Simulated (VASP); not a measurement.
Calculation: PBE GGA, VASP's PBE PAW potentials (set 64) (plane waves; VASP).

Input for VASP

File POSCAR:
```
KNbO3
1.0
  2.8675850351   1.6556012965   2.3533346822
 -2.8675850351   1.6556012965   2.3533346822
  0.0000000000  -3.3112015867   2.3533346797
K Nb O
1 1 3
Cart
  0.0000000000   0.0000009929   6.9659577429
  0.0000000000   0.0000005040   3.5361632685
  1.4185724633   0.8190138176   4.4852636378
 -1.4185724633   0.8190138176   4.4852636378
  0.0000000000  -1.6380257172   4.4852636365
```

**INCAR**
```
SYSTEM = KNbO3
PREC = Accurate
ENCUT = 500
EDIFF = 1E-6
NELM = 100
ALGO = Normal
LREAL = .FALSE.
LASPH = .TRUE.
ISMEAR = 0
SIGMA = 0.05
GGA = PE
LMAXMIX = 4
LWAVE = .TRUE.
LCHARG = .FALSE.
```

### KPOINTS
```
Automatic mesh
0
Gamma
4 4 4
0 0 0
```

POTCAR, in this order: K_sv Nb_sv O (PBE.64 set). Program: vasp_std.

What VASP printed:

File OUTCAR:
```
 ion  position               nearest neighbor table
   1  0.987  0.987  0.987-   3 2.78   4 2.78   5 2.78   3 2.87   4 2.87   3 2.87   4 2.87   5 2.87
                             5 2.87
   2  0.501  0.501  0.501-   5 1.89   4 1.89   3 1.89   5 2.18   4 2.18   3 2.18
   3  0.965  0.470  0.470-   2 1.89   2 2.18   1 2.78   1 2.87   1 2.87
   4  0.470  0.965  0.470-   2 1.89   2 2.18   1 2.78   1 2.87   1 2.87
   5  0.470  0.470  0.965-   2 1.89   2 2.18   1 2.78   1 2.87   1 2.87
  LATTYP: Found a trigonal (rhomboedric) cell.
 ALAT       =     4.0622949256
 COS(alpha) =     0.0034028395
 Subroutine PRICEL returns:
 Original cell was already a primitive cell.
 Subroutine GETGRP returns: Found  6 space group operations
The static configuration has the point symmetry C_3v.
The dynamic configuration has the point symmetry C_3v.
 Subroutine INISYM returns: Found  6 space group operations
 Subroutine IBZKPT returns following result:
 Found     13 irreducible k-points:

 Following reciprocal coordinates:
            Coordinates               Weight
  0.000000  0.000000  0.000000      1.000000
  0.250000 -0.000000  0.000000      6.000000
  0.500000 -0.000000  0.000000      3.000000
  0.250000  0.250000  0.000000      6.000000
...
```

### OSZICAR
```
       N       E                     dE             d eps       ncg     rms          rms(c)
DAV:   1     0.385108648695E+03    0.38511E+03   -0.22316E+04   624   0.163E+03
DAV:   2    -0.186910114171E+02   -0.40380E+03   -0.39739E+03   784   0.531E+02
DAV:   3    -0.471563014668E+02   -0.28465E+02   -0.28392E+02  1080   0.125E+02
DAV:   4    -0.480042473196E+02   -0.84795E+00   -0.84727E+00   968   0.191E+01
DAV:   5    -0.480248388178E+02   -0.20591E-01   -0.20590E-01   960   0.266E+00    0.196E+01
DAV:   6    -0.392004971130E+02    0.88243E+01   -0.56912E+01   920   0.525E+01    0.867E+00
DAV:   7    -0.389166691919E+02    0.28383E+00   -0.50657E+00   912   0.161E+01    0.439E+00
DAV:   8    -0.389120577959E+02    0.46114E-02   -0.56990E-01  1096   0.673E+00    0.137E+00
DAV:   9    -0.388983952540E+02    0.13663E-01   -0.11243E-01   912   0.279E+00    0.581E-01
DAV:  10    -0.388998846968E+02   -0.14894E-02   -0.17826E-02   856   0.109E+00    0.100E-01
DAV:  11    -0.388998197147E+02    0.64982E-04   -0.15211E-03   968   0.262E-01    0.557E-02
DAV:  12    -0.388998447949E+02   -0.25080E-04   -0.70054E-05   936   0.725E-02    0.279E-02
DAV:  13    -0.388998624275E+02   -0.17633E-04   -0.42274E-05   920   0.564E-02    0.111E-02
DAV:  14    -0.388998622381E+02    0.18942E-06   -0.38405E-06   760   0.150E-02
   1 F= -.38899862E+02 E0= -.38899862E+02  d E =-.353993E-13
```

### OUTCAR
```
------------------------ aborting loop because EDIFF is reached ----------------------------------------
  FORCE on cell =-STRESS in cart. coord.  units (eV):
  Direction    XX          YY          ZZ          XY          YZ          ZX
  --------------------------------------------------------------------------------------
  Total       -0.0556016     -0.0556016     -0.0532593      0.0000000     -0.0000000      0.0000000
  in kB       -1.3288959     -1.3288959     -1.2729140      0.0000000     -0.0000002      0.0000000
  external PRESSURE =      -1.3102353 kB  Pullay stress =       0.0000000 kB
  volume of cell :       67.04
      direct lattice vectors                 reciprocal lattice vectors
     2.867585035  1.655601296  2.353334682     0.174362746  0.100668380  0.141642964
    -2.867585035  1.655601296  2.353334682    -0.174362746  0.100668380  0.141642964
     0.000000000 -3.311201587  2.353334680     0.000000000 -0.201336760  0.141643007
 POSITION                                       TOTAL-FORCE (eV/Angst)
 -----------------------------------------------------------------------------------
      0.00000      0.00000      6.96596         0.000000      0.000000      0.018902
      0.00000      0.00000      3.53616         0.000000      0.000000      0.059345
      1.41857      0.81901      4.48526        -0.000281     -0.000162     -0.026082
     -1.41857      0.81901      4.48526         0.000281     -0.000162     -0.026082
      0.00000     -1.63803      4.48526         0.000000      0.000324     -0.026082
 -----------------------------------------------------------------------------------
    total drift:                                0.000000     -0.000011      0.000938
  FREE ENERGIE OF THE ION-ELECTRON SYSTEM (eV)
  ---------------------------------------------------
  free  energy   TOTEN  =       -38.8998622381 eV

  energy  without entropy=      -38.8998622381  energy(sigma->0) =      -38.89986224
```
(Selected blocks of OUTCAR.)

### OUTCAR
```
 val. band max:        2.8462048876   @ k =   0.5000   0.5000   0.5000

 cond. band min:       5.3100983802   @ k =   0.0000   0.0000   0.0000


 Fermi energy:         3.0873244234

 k-point     1 :       0.0000    0.0000    0.0000
  band No.  band energies     occupation
      1     -51.8722      2.00000
      2     -27.9910      2.00000
      3     -27.9910      2.00000
      4     -27.9484      2.00000
      5     -24.4914      2.00000
      6     -14.0897      2.00000
      7     -13.6182      2.00000
      8     -13.6182      2.00000
      9      -8.0238      2.00000
     10      -8.0214      2.00000
     11      -8.0214      2.00000
     12       0.7102      2.00000
     13       0.7403      2.00000
     14       0.7403      2.00000
     15       1.4281      2.00000
     16       1.4281      2.00000
     17       1.5521      2.00000
     18       1.8403      2.00000
     19       1.8403      2.00000
     20       1.8869      2.00000
     21       5.3101      0.00000
     22       5.3101      0.00000
     23       5.5522      0.00000
     24       8.5282      0.00000

 k-point     2 :       0.2500   -0.0000    0.0000
  band No.  band energies     occupation
      1     -51.8713      2.00000
      2     -28.0385      2.00000
      3     -27.9891      2.00000
      4     -27.9553      2.00000
      5     -24.4806      2.00000
      6     -14.0228      2.00000
      7     -13.6080      2.00000
      8     -13.3092      2.00000
      9      -8.0082      2.00000
     10      -8.0072      2.00000
     11      -7.9667      2.00000
     12      -0.6835      2.00000
     13       0.5029      2.00000
     14       0.5268      2.00000
     15       1.0370      2.00000
     16       1.0777      2.00000
     17       1.3829      2.00000
     18       1.6127      2.00000
     19       1.6493      2.00000
     20       1.9036      2.00000
     21       5.4034      0.00000
     22       6.1425      0.00000
     23       6.3152      0.00000
     24       8.5273      0.00000
...
```

The structure comes from a computed database's KNbO3 entry (R3m); how it stands against other phases isn't given here. It was relaxed first.
